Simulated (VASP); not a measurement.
These are r2SCAN meta-GGA, VASP's PBE PAW potentials (set 64) (plane waves; VASP) values and carry that method's errors.

Input for VASP

POSCAR:
```
TlF
1.0
  0.0000000000   2.3324950000   2.3324950000
  2.3324950000   0.0000000000   2.3324950000
  2.3324950000   2.3324950000   0.0000000000
Tl F
1 1
direct
  0.0000000000   0.0000000000   0.0000000000
  0.2500000000   0.2500000000   0.2500000000
```

INCAR:
```
ALGO = Normal
EDIFF = 1E-6
EDIFFG = -0.01
ENCUT = 520
IBRION = 2
ISIF = 3
ISMEAR = 0
LASPH = .TRUE.
LCHARG = .FALSE.
LMAXMIX = 4
LMIXTAU = .TRUE.
LREAL = .FALSE.
LWAVE = .FALSE.
METAGGA = R2SCAN
NELM = 100
NSW = 60
PREC = Accurate
SIGMA = 0.05
SYSTEM = TlF
```

### KPOINTS
```
Automatic mesh
0
Gamma
9 9 9
0 0 0
```

POTCAR, in this order: Tl_d F (PBE.64 set). Program: vasp_std.

Energy and stress use the plane-wave basis of the starting cell. The start is strongly compressed and the cell expands a lot, so the effective cutoff at the end is well below 520 eV. The final energy and volume are therefore approximate, and a fresh relaxation from the final cell is needed for converged values.

### Question
Estimate the energy per atom (σ→0), volume per atom.

### Answer

| Item | Result |
|---|---|
| energy per atom (σ→0) | -29.537 eV/atom |
| volume per atom | 22.02 Å³/atom |

**OSZICAR**
```
...
DAV:   6    -0.590741990082E+02   -0.93789E-02   -0.44167E-03   980   0.702E-01    0.298E-02
DAV:   7    -0.590742482311E+02   -0.49223E-04   -0.91992E-05  1040   0.102E-01    0.165E-02
DAV:   8    -0.590743601191E+02   -0.11189E-03   -0.42443E-05   980   0.609E-02    0.302E-03
DAV:   9    -0.590743955048E+02   -0.35386E-04   -0.28403E-05   980   0.605E-02    0.385E-03
DAV:  10    -0.590743988536E+02   -0.33489E-05   -0.36438E-06   886   0.260E-02    0.186E-03
DAV:  11    -0.590744010185E+02   -0.21648E-05   -0.37676E-07   556   0.770E-03    0.633E-04
DAV:  12    -0.590744005252E+02    0.49333E-06   -0.15557E-07   508   0.503E-03
   5 F= -.59074401E+02 E0= -.59074401E+02  d E =-.492198E+01
```

The structure was generated: TlF was put into the zinc blende type (F-43m), which need not be its known phase. This run relaxes it. Symmetry was kept, so distortions that lower it aren't found.
